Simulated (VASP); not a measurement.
OSZICAR of a VASP run on Yb (fcc):

### OSZICAR
```
       N       E                     dE             d eps       ncg     rms          rms(c)
DAV:   1     0.165325811846E+01    0.16533E+01   -0.34869E+03  2944   0.604E+02
DAV:   2    -0.156529721712E+01   -0.32186E+01   -0.31680E+01  3384   0.419E+01
DAV:   3    -0.158650758617E+01   -0.21210E-01   -0.21182E-01  3872   0.389E+00
DAV:   4    -0.158656250045E+01   -0.54914E-04   -0.54887E-04  3896   0.152E-01
DAV:   5    -0.158656258265E+01   -0.82198E-07   -0.82023E-07  3760   0.437E-03    0.681E+00
DAV:   6    -0.159515526858E+01   -0.85927E-02   -0.26693E-03  3520   0.433E-01    0.408E+00
DAV:   7    -0.159917758206E+01   -0.40223E-02   -0.22421E-03  3400   0.465E-01    0.464E-02
DAV:   8    -0.159919149740E+01   -0.13915E-04   -0.31371E-05  3192   0.537E-02    0.257E-02
DAV:   9    -0.159920040072E+01   -0.89033E-05   -0.21571E-05  3272   0.427E-02    0.345E-03
DAV:  10    -0.159919934488E+01    0.10558E-05   -0.23588E-06  3064   0.122E-02    0.221E-03
DAV:  11    -0.159919941353E+01   -0.68647E-07   -0.60967E-08  1512   0.231E-03
   1 F= -.15991994E+01 E0= -.15989116E+01  d E =-.575602E-03
```

### Question
Which electronic solver shows in the log?

### Answer
It is blocked Davidson (ALGO = Normal, or the opening steps of other solvers). The INCAR had ALGO = Normal.

### Question
Can the final energy be trusted as converged?

### Answer
The run converged. It stopped with EDIFF = 1E-6, NELM = 100 (PBE GGA, plane waves, VASP's PBE PAW potentials (set 64)). The 4f electrons are frozen in the core of the lanthanide potential, so the 4f levels are missing from the bands. The cell is charged, with a uniform compensating background.

The crystal is elemental Yb in an fcc lattice strained to face-centred orthorhombic, with one atom in the primitive cell. The cell was not relaxed at this level. The run is one of a series of settings (ISMEAR = 0, NELECT = 7.9, SIGMA = 0.05 against the base run), some of them coarse on purpose.
